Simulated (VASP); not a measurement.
All values below come from PBEsol GGA, VASP's PBE PAW potentials (set 64) (plane waves; VASP 6.6.1).

The input files of a VASP run:

**INCAR**
```
ALGO = Normal
EDIFF = 1E-6
ENCUT = 300
GGA = PS
ISIF = 2
ISMEAR = 0
LASPH = T
LCHARG = F
LMAXMIX = 4
LREAL = F
LWAVE = F
NELM = 100
PREC = Accurate
SIGMA = 0.01
SYSTEM = SnSe2
```

POSCAR:
```
SnSe2
1
    3.7639090000     0.0000000000     0.0000000000
   -1.8819550000     3.2596410000     0.0000000000
    0.0000000000     0.0000000000     6.3542170000
Sn Se
1 2
Direct
  0.0000000000   0.0000000000   0.0000000000
  0.6666670000   0.3333330000   0.7571000000
  0.3333330000   0.6666670000   0.2429000000
```

File KPOINTS:
```
Automatic mesh
0
Gamma
 8 8 4
0 0 0
```

POTCAR, in this order: Sn_d Se (PBE.64 set). Program: vasp_std.

The run wrote:

### OSZICAR
```
       N       E                     dE             d eps       ncg     rms          rms(c)
DAV:   1     0.155198681797E+03    0.15520E+03   -0.93518E+03  1199   0.122E+03
DAV:   2     0.488173096934E+00   -0.15471E+03   -0.15248E+03  1382   0.303E+02
DAV:   3    -0.128756321202E+02   -0.13364E+02   -0.13224E+02  1440   0.964E+01
DAV:   4    -0.132005969182E+02   -0.32496E+00   -0.32472E+00  1542   0.167E+01
DAV:   5    -0.132076110869E+02   -0.70142E-02   -0.70136E-02  1742   0.218E+00    0.533E+00
DAV:   6    -0.129587104450E+02    0.24890E+00   -0.51953E-01  1776   0.872E+00    0.339E+00
DAV:   7    -0.129252753026E+02    0.33435E-01   -0.16732E-01  1518   0.320E+00    0.857E-01
DAV:   8    -0.129231111126E+02    0.21642E-02   -0.13087E-02  1538   0.128E+00    0.258E-01
DAV:   9    -0.129231349293E+02   -0.23817E-04   -0.12235E-03  1380   0.252E-01    0.709E-02
DAV:  10    -0.129231394488E+02   -0.45195E-05   -0.99879E-05  1697   0.788E-02    0.263E-02
DAV:  11    -0.129231532986E+02   -0.13850E-04   -0.25059E-05  1307   0.292E-02    0.541E-03
DAV:  12    -0.129231538372E+02   -0.53858E-06   -0.91738E-07  1297   0.790E-03
   1 F= -.12923154E+02 E0= -.12923154E+02  d E =-.929012E-53
```

OUTCAR:
```
------------------------ aborting loop because EDIFF is reached ----------------------------------------
  FORCE on cell =-STRESS in cart. coord.  units (eV):
  Direction    XX          YY          ZZ          XY          YZ          ZX
  --------------------------------------------------------------------------------------
  Total        1.5962470      1.5962472      1.8149643     -0.0000002     -0.0000000     -0.0000000
  in kB       32.8049786     32.8049824     37.2999067     -0.0000050     -0.0000000     -0.0000000
  external PRESSURE =      34.3032892 kB  Pullay stress =       0.0000000 kB
  volume of cell :       77.96
      direct lattice vectors                 reciprocal lattice vectors
     3.763909000  0.000000000  0.000000000     0.265681237  0.153391166  0.000000000
    -1.881955000  3.259641000  0.000000000     0.000000000  0.306782250  0.000000000
     0.000000000  0.000000000  6.354217000     0.000000000  0.000000000  0.157375803
 POSITION                                       TOTAL-FORCE (eV/Angst)
 -----------------------------------------------------------------------------------
      0.00000      0.00000      0.00000         0.000000      0.000000      0.000000
      1.88196      1.08655      4.81078         0.000000      0.000000     -0.662694
     -0.00000      2.17310      1.54344        -0.000000     -0.000000      0.662694
 -----------------------------------------------------------------------------------
    total drift:                               -0.000000     -0.000000      0.000000
  FREE ENERGIE OF THE ION-ELECTRON SYSTEM (eV)
  ---------------------------------------------------
  free  energy   TOTEN  =       -12.9231538372 eV

  energy  without entropy=      -12.9231538372  energy(sigma->0) =      -12.92315384
```
(Selected blocks of OUTCAR.)

At this cut-off the stress carries a Pulay error, which pulls relaxed volumes low.

The structure comes from a computed database's SnSe2 entry, with its cell scaled away from the database's size, so the pressure and forces aren't those of the entry itself; how it stands against other phases isn't given here. The cell was not relaxed at this level. The run is one of a series of settings (GGA = PS against the base run), some of them coarse on purpose.
